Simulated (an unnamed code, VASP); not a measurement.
# TaN: VASP beside the unnamed code

One calculation is typed for both programs; each brings its own data sets. How far apart do they land? The cell is generated by rule, not measured, and may not be a known phase. The cell is taken from a series of runs on this material, whose earlier steps may have relaxed, scaled, displaced or heated it; both programs get it as it stands.

Main program and level: unnamed code; plane waves, with VASP 6.6.1 beside it; LDA.

### Step 1. The starting structure

Symmetry: Fm-3m, No. 225, cubic system. Conventional cell: a = 4.347 Å, b = 4.347 Å, c = 4.347 Å, α = 90.00°, β = 90.00°, γ = 90.00°. Nearest to N lie 6 Ta at 2.17 Å. Nearest to Ta lie 6 N at 2.17 Å. Farther neighbours and most contacts between anions are not listed.

As a file:

```xyz
8
Lattice="4.3475 0.0000 0.0000 0.0000 4.3475 0.0000 0.0000 0.0000 4.3475" Properties=species:S:1:pos:R:3 pbc="T T T"
N     2.1737    2.1737    2.1737
N     0.0000    0.0000    2.1737
N     0.0000    2.1737    0.0000
N     2.1737    0.0000    0.0000
Ta    0.0000    0.0000    0.0000
Ta    2.1737    2.1737    0.0000
Ta    2.1737    0.0000    2.1737
Ta    0.0000    2.1737    2.1737
```

### Step 2. VASP: zone-centre phonons, LDA

Second derivatives magnify differences that forces hide, and they need a tight electronic threshold.

Lines of VASP's logs that name or quote its potential files are left out.

INCAR reads:

```
SYSTEM = TaN
PREC = Accurate
ENCUT = 600
EDIFF = 1E-08
NELM = 120
ISMEAR = 1
SIGMA = 0.2
LREAL = .FALSE.
ALGO = Normal
GGA = CA
NBANDS = 40
LASPH = .TRUE.
LORBIT = 11
LWAVE = .FALSE.
LCHARG = .FALSE.
ISIF = 2
IBRION = 8
GGA_COMPAT = .FALSE.
KPAR = 2
```

POSCAR reads:

```
TaN
1.0
    4.3474888020      0.0000000000      0.0000000000
    0.0000000000      4.3474888020      0.0000000000
    0.0000000000      0.0000000000      4.3474888020
N Ta
4 4
Direct
    0.5000000000      0.5000000000      0.5000000000
    0.0000000000      0.0000000000      0.5000000000
    0.0000000000      0.5000000000      0.0000000000
    0.5000000000      0.0000000000      0.0000000000
    0.0000000000      0.0000000000      0.0000000000
    0.5000000000      0.5000000000      0.0000000000
    0.5000000000      0.0000000000      0.5000000000
    0.0000000000      0.5000000000      0.5000000000
```

KPOINTS reads:

```
Automatic mesh
0
Gamma
10 10 10
0 0 0
```

Potentials, in the order of the species: N and Ta_pv (LDA family, release 64).

Run with:

```sh
$ mpirun -np 2 vasp_std
```

Numbers of over 12 decimals in the logs are rounded to 6 here.

What it wrote:

```text
[banner, memory and clock lines left out]
running    2 mpi-ranks, on    1 nodes
 distrk:  each k-point on    1 cores,    2 groups
 distr:  one band on    1 cores,    1 groups

 POSCAR found type information on POSCAR N Ta
 POSCAR found :  2 types and       8 ions
 LDA part: xc-table for (Slater(with rela. corr.)+CA(PZ))
 , standard interpolation
 POSCAR, INCAR and KPOINTS ok, starting setup
 FFT: planning ... GRIDC
 FFT: planning ... GRID_SOFT
 FFT: planning ... GRID
 WAVECAR not read
 entering main loop
       N       E                     dE             d eps       ncg     rms          rms(c)
DAV:   1     0.667934312229E+03    0.66793E+03   -0.38054E+04  4480   0.190E+03
DAV:   2    -0.604878763658E+02   -0.72842E+03   -0.70537E+03  5096   0.528E+02
DAV:   3    -0.107410737802E+03   -0.46923E+02   -0.45089E+02  5344   0.122E+02
DAV:   4    -0.108682186701E+03   -0.12714E+01   -0.12333E+01  5728   0.177E+01
DAV:   5    -0.108708666427E+03   -0.26480E-01   -0.26388E-01  5520   0.209E+00    0.514E+01
DAV:   6    -0.970314961344E+02    0.11677E+02   -0.67524E+01  5256   0.396E+01    0.234E+01
DAV:   7    -0.967075726146E+02    0.32392E+00   -0.32638E+00  5280   0.810E+00    0.124E+01
DAV:   8    -0.966038196796E+02    0.10375E+00   -0.38771E-01  5280   0.329E+00    0.873E-01
DAV:   9    -0.965897616572E+02    0.14058E-01   -0.86158E-02  5392   0.119E+00    0.264E-01
DAV:  10    -0.965897934368E+02   -0.31780E-04   -0.11123E-02  5248   0.625E-01    0.162E-01
DAV:  11    -0.965891547085E+02    0.63873E-03   -0.22007E-03  5344   0.208E-01    0.324E-02
DAV:  12    -0.965891575602E+02   -0.28518E-05   -0.29115E-04  6128   0.741E-02    0.110E-02
DAV:  13    -0.965891559668E+02    0.15935E-05   -0.28711E-05  5416   0.243E-02    0.484E-03
DAV:  14    -0.965891554642E+02    0.50252E-06   -0.38303E-06  5328   0.967E-03    0.795E-04
DAV:  15    -0.965891554596E+02    0.46111E-08   -0.10842E-07  5376   0.197E-03    0.401E-04
DAV:  16    -0.965891554579E+02    0.16926E-08   -0.27895E-08  4104   0.763E-04
   1 F= -.96589155E+02 E0= -.96588945E+02  d E =-.630107E-03
 Linear response reoptimize wavefunctions to high precision
DAV:   1    -0.965891554574E+02    0.56752E-09   -0.29240E-09  3104   0.321E-04
DAV:   2    -0.965891554574E+02   -0.40018E-10   -0.35717E-10  3000   0.114E-04
 Linear response DOF=           2
 Linear response progress:
  Degree of freedom:   1/  2
       N       E                     dE             d eps       ncg     rms          rms(c)
RMM:   1    -0.244114310897E+00   -0.24411E+00    0.15266E-01 19635   0.208E+00
RMM:   2    -0.238171833951E+00    0.59425E-02   -0.22828E-02 17539   0.429E-01    0.153E-01
RMM:   3    -0.239246271001E+00   -0.10744E-02   -0.30988E-03 16275   0.174E-01    0.777E-02
RMM:   4    -0.240463367404E+00   -0.12171E-02   -0.81416E-04 16578   0.976E-02    0.261E-02
RMM:   5    -0.240685527452E+00   -0.22216E-03   -0.87979E-05 18043   0.320E-02    0.737E-03
RMM:   6    -0.240696164991E+00   -0.10638E-04   -0.84628E-06 18252   0.929E-03    0.337E-03
RMM:   7    -0.240676975304E+00    0.19190E-04   -0.27905E-06 16990   0.365E-03    0.746E-04
RMM:   8    -0.240679984235E+00   -0.30089E-05   -0.29557E-06 18431   0.155E-03    0.269E-04
RMM:   9    -0.240681329772E+00   -0.13455E-05    0.22036E-08 19528   0.697E-04    0.972E-05
RMM:  10    -0.240681378776E+00   -0.49004E-07   -0.22281E-07 18491   0.336E-04    0.207E-05
RMM:  11    -0.240681124357E+00    0.25442E-06    0.22710E-07 19130   0.235E-04    0.573E-06
RMM:  12    -0.240681106857E+00    0.17500E-07    0.12899E-07 20237   0.202E-04    0.326E-06
RMM:  13    -0.240681112563E+00   -0.57050E-08    0.17574E-07 19716   0.194E-04    0.862E-07
RMM:  14    -0.240681114476E+00   -0.19135E-08    0.14680E-07 18357   0.191E-04    0.433E-07
RMM:  15    -0.240681116234E+00   -0.17575E-08    0.15691E-07 15312   0.190E-04    0.183E-07
RMM:  16    -0.240681115302E+00    0.93147E-09    0.15276E-07 14492   0.190E-04    0.107E-07
RMM:  17    -0.240681114955E+00    0.34699E-09    0.15716E-07 14083   0.190E-04    0.715E-08
 first order change of Fermi-energy  -0.30690E-04
 force on displaced ion       1 direction 1 :  -9.200  -0.000   0.000
 Linear response progress:
  Degree of freedom:   2/  2
       N       E                     dE             d eps       ncg     rms          rms(c)
RMM:   1    -0.160899144125E+00   -0.16090E+00    0.11582E+01 10803   0.167E+01
RMM:   2    -0.192779904794E+00   -0.31881E-01   -0.49172E-02 16408   0.112E+00    0.107E-01
RMM:   3    -0.193108891579E+00   -0.32899E-03   -0.68180E-03 17498   0.223E-01    0.588E-02
RMM:   4    -0.193037668007E+00    0.71224E-04   -0.72102E-04 19524   0.881E-02    0.192E-02
RMM:   5    -0.192998454020E+00    0.39214E-04   -0.74258E-05 19251   0.233E-02    0.793E-03
RMM:   6    -0.192977061480E+00    0.21393E-04   -0.93194E-06 20678   0.877E-03    0.200E-03
RMM:   7    -0.192973203566E+00    0.38579E-05   -0.31990E-06 19753   0.264E-03    0.726E-04
RMM:   8    -0.192972498863E+00    0.70470E-06   -0.90500E-07 19871   0.134E-03    0.219E-04
RMM:   9    -0.192973056463E+00   -0.55760E-06   -0.89415E-07 21179   0.726E-04    0.102E-04
RMM:  10    -0.192973496000E+00   -0.43954E-06   -0.21740E-07 20368   0.485E-04    0.233E-05
RMM:  11    -0.192973635861E+00   -0.13986E-06   -0.87962E-07 20946   0.396E-04    0.853E-06
RMM:  12    -0.192973607701E+00    0.28160E-07   -0.26441E-07 21547   0.357E-04    0.626E-06
RMM:  13    -0.192973618416E+00   -0.10715E-07    0.63348E-08 21643   0.337E-04    0.492E-06
RMM:  14    -0.192973648100E+00   -0.29684E-07   -0.20870E-07 21002   0.328E-04    0.439E-06
RMM:  15    -0.192973595655E+00    0.52445E-07    0.69919E-07 21601   0.323E-04    0.188E-06
RMM:  16    -0.192973682381E+00   -0.86726E-07   -0.21295E-07 20412   0.318E-04    0.211E-06
RMM:  17    -0.192973700911E+00   -0.18530E-07   -0.25645E-07 17270   0.316E-04    0.964E-07
RMM:  18    -0.192973676885E+00    0.24026E-07   -0.78978E-08 18215   0.315E-04    0.169E-06
RMM:  19    -0.192973689968E+00   -0.13083E-07   -0.17846E-07 16782   0.314E-04    0.179E-06
RMM:  20    -0.192973635253E+00    0.54715E-07    0.34839E-07 18754   0.313E-04    0.170E-06
RMM:  21    -0.192973701794E+00   -0.66541E-07   -0.28207E-07 17833   0.313E-04    0.166E-06
 first order change of Fermi-energy  -0.54051E-04
 force on displaced ion       5 direction 1 :  -6.308  -0.000   0.000
 Linear response finished
```

OUTCAR, selected parts (step 2):

```text
ion  position               nearest neighbor table
   1  0.500  0.500  0.500-   6 2.17   7 2.17   8 2.17   6 2.17   7 2.17   8 2.17
   2  0.000  0.000  0.500-   5 2.17   7 2.17   8 2.17   5 2.17   8 2.17   7 2.17
   3  0.000  0.500  0.000-   5 2.17   6 2.17   8 2.17   8 2.17   5 2.17   6 2.17
   4  0.500  0.000  0.000-   5 2.17   6 2.17   7 2.17   7 2.17   6 2.17   5 2.17
   5  0.000  0.000  0.000-   2 2.17   3 2.17   4 2.17   2 2.17   3 2.17   4 2.17   6 3.07   7 3.07
                             8 3.07   7 3.07   6 3.07   8 3.07   8 3.07   8 3.07   6 3.07   7 3.07
   6  0.500  0.500  0.000-   1 2.17   3 2.17   4 2.17   1 2.17   4 2.17   3 2.17   5 3.07   7 3.07
                             8 3.07   7 3.07   5 3.07   7 3.07   7 3.07   8 3.07   5 3.07   8 3.07
   7  0.500  0.000  0.500-   1 2.17   2 2.17   4 2.17   4 2.17   1 2.17   2 2.17   5 3.07   5 3.07
                             6 3.07   6 3.07   6 3.07   8 3.07   6 3.07   8 3.07   5 3.07   8 3.07
   8  0.000  0.500  0.500-   1 2.17   2 2.17   3 2.17   3 2.17   2 2.17   1 2.17   5 3.07   5 3.07
                             6 3.07   6 3.07   5 3.07   7 3.07   5 3.07   7 3.07   6 3.07   7 3.07

  LATTYP: Found a simple cubic cell.
 ALAT       =     4.3474888020

 Subroutine GETGRP returns: Found 48 space group operations
 (whereof 48 operations were pure point group operations)

The static configuration has the point symmetry O_h .

 Found     56 irreducible k-points:

   k-points           NKPTS =     56   k-points in BZ     NKDIM =     56   number of bands    NBANDS=     40

   dimension x,y,z NGX =    36 NGY =   36 NGZ =   36
   dimension x,y,z NGXF=    72 NGYF=   72 NGZF=   72

   ENCUT  =  600.0 eV  44.10 Ry    6.64 a.u.   8.68  8.68  8.68*2*pi/ulx,y,z

   NELECT =      64.0000    total number of electrons

 k-points in reciprocal lattice and weights: Automatic mesh
   0.00000000  0.00000000  0.00000000       0.001
   0.10000000  0.00000000  0.00000000       0.006
   0.20000000  0.00000000  0.00000000       0.006
   0.30000000  0.00000000  0.00000000       0.006
   0.40000000  0.00000000  0.00000000       0.006
   0.50000000  0.00000000  0.00000000       0.003
   0.10000000  0.10000000  0.00000000       0.012
   0.20000000  0.10000000  0.00000000       0.024
   0.30000000  0.10000000  0.00000000       0.024
[...]
0.50000000  0.50000000  0.40000000       0.006
   0.50000000  0.50000000  0.50000000       0.001

 average (electrostatic) potential at core
       1 -60.6335       2 -60.6335       3 -60.6335       4 -60.6335       5 -34.7791
       6 -34.7791       7 -34.7791       8 -34.7791

 Eigenvectors and eigenvalues of the dynamical matrix
 ----------------------------------------------------

   1 f  =   14.257058 THz    89.579735 2PiTHz  475.564253 cm-1    58.962426 meV
             X         Y         Z           dx          dy          dz
      2.173744  2.173744  2.173744     0.090523   -0.567184    0.082912
      0.000000  0.000000  2.173744     0.345657   -0.028827   -0.082912
      0.000000  2.173744  0.000000    -0.345657    0.567184   -0.001497
      2.173744  0.000000  0.000000    -0.090523    0.028827    0.001497
      0.000000  0.000000  0.000000     0.027740   -0.173807    0.025408
      2.173744  2.173744  0.000000     0.105923   -0.008834   -0.025408
      2.173744  0.000000  2.173744    -0.105923    0.173807   -0.000459
      0.000000  2.173744  2.173744    -0.027740    0.008834    0.000459

   2 f  =   14.257058 THz    89.579735 2PiTHz  475.564253 cm-1    58.962426 meV
             X         Y         Z           dx          dy          dz
      2.173744  2.173744  2.173744     0.042934    0.063286    0.567021
      0.000000  0.000000  2.173744    -0.013573    0.359053   -0.567021
      0.000000  2.173744  0.000000     0.013573   -0.063286   -0.024764
      2.173744  0.000000  0.000000    -0.042934   -0.359053    0.024764
      0.000000  0.000000  0.000000     0.013157    0.019393    0.173757
      2.173744  2.173744  0.000000    -0.004159    0.110028   -0.173757
      2.173744  0.000000  2.173744     0.004159   -0.019393   -0.007589
      0.000000  2.173744  2.173744    -0.013157   -0.110028    0.007589

   3 f  =   14.257058 THz    89.579735 2PiTHz  475.564253 cm-1    58.962426 meV
             X         Y         Z           dx          dy          dz
      2.173744  2.173744  2.173744     0.018389    0.036629   -0.275346
      0.000000  0.000000  2.173744     0.161204    0.458394    0.275346
      0.000000  2.173744  0.000000    -0.161204   -0.036629    0.378775
      2.173744  0.000000  0.000000    -0.018389   -0.458394   -0.378775
      0.000000  0.000000  0.000000     0.005635    0.011224   -0.084377
      2.173744  2.173744  0.000000     0.049399    0.140470    0.084377
      2.173744  0.000000  2.173744    -0.049399   -0.011224    0.116071
      0.000000  2.173744  2.173744    -0.005635   -0.140470   -0.116071

   4 f  =   14.257058 THz    89.579735 2PiTHz  475.564253 cm-1    58.962426 meV
             X         Y         Z           dx          dy          dz
      2.173744  2.173744  2.173744    -0.009853   -0.023466    0.211717
      0.000000  0.000000  2.173744    -0.108851   -0.294561   -0.211717
      0.000000  2.173744  0.000000     0.108851    0.023466    0.559457
      2.173744  0.000000  0.000000     0.009853    0.294561   -0.559457
      0.000000  0.000000  0.000000    -0.003019   -0.007191    0.064878
      2.173744  2.173744  0.000000    -0.033356   -0.090265   -0.064878
      2.173744  0.000000  2.173744     0.033356    0.007191    0.171439
      0.000000  2.173744  2.173744     0.003019    0.090265   -0.171439

   5 f  =   14.257058 THz    89.579735 2PiTHz  475.564253 cm-1    58.962426 meV
             X         Y         Z           dx          dy          dz
      2.173744  2.173744  2.173744    -0.219352    0.309704    0.089362
      0.000000  0.000000  2.173744     0.531742   -0.149370   -0.089362
      0.000000  2.173744  0.000000    -0.531742   -0.309704    0.000123
      2.173744  0.000000  0.000000     0.219352    0.149370   -0.000123
      0.000000  0.000000  0.000000    -0.067218    0.094905    0.027384
      2.173744  2.173744  0.000000     0.162946   -0.045773   -0.027384
      2.173744  0.000000  2.173744    -0.162946   -0.094905    0.000038
      0.000000  2.173744  2.173744     0.067218    0.045773   -0.000038

   6 f  =   14.257058 THz    89.579735 2PiTHz  475.564253 cm-1    58.962426 meV
             X         Y         Z           dx          dy          dz
      2.173744  2.173744  2.173744     0.631261    0.183213   -0.008077
      0.000000  0.000000  2.173744     0.129732   -0.090141    0.008077
      0.000000  2.173744  0.000000    -0.129732   -0.183213   -0.000360
      2.173744  0.000000  0.000000    -0.631261    0.090141    0.000360
      0.000000  0.000000  0.000000     0.193442    0.056144   -0.002475
      2.173744  2.173744  0.000000     0.039755   -0.027623    0.002475
      2.173744  0.000000  2.173744    -0.039755   -0.056144   -0.000110
      0.000000  2.173744  2.173744    -0.193442    0.027623    0.000110

   7 f  =   13.738325 THz    86.320440 2PiTHz  458.261187 cm-1    56.817120 meV
             X         Y         Z           dx          dy          dz
      2.173744  2.173744  2.173744     0.376735    0.122130    0.162903
      0.000000  0.000000  2.173744    -0.376735   -0.122130    0.162903
      0.000000  2.173744  0.000000    -0.376735    0.122130   -0.162903
      2.173744  0.000000  0.000000     0.376735   -0.122130   -0.162903
      0.000000  0.000000  0.000000    -0.227065   -0.073610   -0.098185
      2.173744  2.173744  0.000000     0.227065    0.073610   -0.098185
      2.173744  0.000000  2.173744     0.227065   -0.073610    0.098185
      0.000000  2.173744  2.173744    -0.227065    0.073610    0.098185

   8 f  =   13.738325 THz    86.320440 2PiTHz  458.261187 cm-1    56.817120 meV
             X         Y         Z           dx          dy          dz
      2.173744  2.173744  2.173744    -0.122679    0.409617   -0.023384
      0.000000  0.000000  2.173744     0.122679   -0.409617   -0.023384
      0.000000  2.173744  0.000000     0.122679    0.409617    0.023384
      2.173744  0.000000  0.000000    -0.122679   -0.409617    0.023384
      0.000000  0.000000  0.000000     0.073941   -0.246883    0.014094
      2.173744  2.173744  0.000000    -0.073941    0.246883    0.014094
      2.173744  0.000000  2.173744    -0.073941   -0.246883   -0.014094
      0.000000  2.173744  2.173744     0.073941    0.246883   -0.014094

   9 f  =   13.738325 THz    86.320440 2PiTHz  458.261187 cm-1    56.817120 meV
             X         Y         Z           dx          dy          dz
      2.173744  2.173744  2.173744    -0.162491   -0.026097    0.395346
      0.000000  0.000000  2.173744     0.162491    0.026097    0.395346
      0.000000  2.173744  0.000000     0.162491   -0.026097   -0.395346
      2.173744  0.000000  0.000000    -0.162491    0.026097   -0.395346
      0.000000  0.000000  0.000000     0.097936    0.015729   -0.238282
      2.173744  2.173744  0.000000    -0.097936   -0.015729   -0.238282
      2.173744  0.000000  2.173744    -0.097936    0.015729    0.238282
      0.000000  2.173744  2.173744     0.097936   -0.015729    0.238282

  10 f  =   12.825465 THz    80.584773 2PiTHz  427.811461 cm-1    53.041837 meV
             X         Y         Z           dx          dy          dz
      2.173744  2.173744  2.173744    -0.066481   -0.011821   -0.476957
      0.000000  0.000000  2.173744    -0.066481   -0.011821   -0.476957
      0.000000  2.173744  0.000000    -0.066481   -0.011821   -0.476957
      2.173744  0.000000  0.000000    -0.066481   -0.011821   -0.476957
      0.000000  0.000000  0.000000     0.018492    0.003288    0.132666
      2.173744  2.173744  0.000000     0.018492    0.003288    0.132666
      2.173744  0.000000  2.173744     0.018492    0.003288    0.132666
      0.000000  2.173744  2.173744     0.018492    0.003288    0.132666

  11 f  =   12.825465 THz    80.584773 2PiTHz  427.811461 cm-1    53.041837 meV
             X         Y         Z           dx          dy          dz
      2.173744  2.173744  2.173744    -0.427739   -0.211844    0.064871
      0.000000  0.000000  2.173744    -0.427739   -0.211844    0.064871
      0.000000  2.173744  0.000000    -0.427739   -0.211844    0.064871
      2.173744  0.000000  0.000000    -0.427739   -0.211844    0.064871
    [... 145 further lines ...]
      2.173744  0.000000  2.173744     0.423142    0.065830   -0.000000
      0.000000  2.173744  2.173744    -0.423142   -0.065830    0.000000

 ELASTIC MODULI CONTR FROM IONIC RELAXATION (kBar)
 Direction    XX          YY          ZZ          XY          YZ          ZX
 --------------------------------------------------------------------------------
 XX          -0.0000     -0.0000     -0.0000     -0.0000     -0.0000     -0.0000
 YY          -0.0000     -0.0000     -0.0000     -0.0000     -0.0000      0.0000
 ZZ          -0.0000     -0.0000     -0.0000      0.0000     -0.0000     -0.0000
 XY          -0.0000     -0.0000      0.0000     -0.0000     -0.0000      0.0000
 YZ          -0.0000     -0.0000     -0.0000     -0.0000     -0.0000     -0.0000
 ZX          -0.0000      0.0000     -0.0000      0.0000     -0.0000     -0.0000
 --------------------------------------------------------------------------------
```

Energies printed during the response cycles are not total energies of the cell.

(Part 1 of 2 ends here.)

[Lines on the potential files, build, host, timing and source positions are cut from VASP's logs without a mark.]

[Logs are printed without paths, hosts, clocks, repeated set-up lines and the standing remarks that a program may print on its own settings, such as how far it seeks lower states.]

[Hosts, paths, dates, database ids (printed as entryN), source tags and the programs' standing remarks are cut or masked in the printed files.]

[VASP runs that did not converge can be left out without a line of their own.]
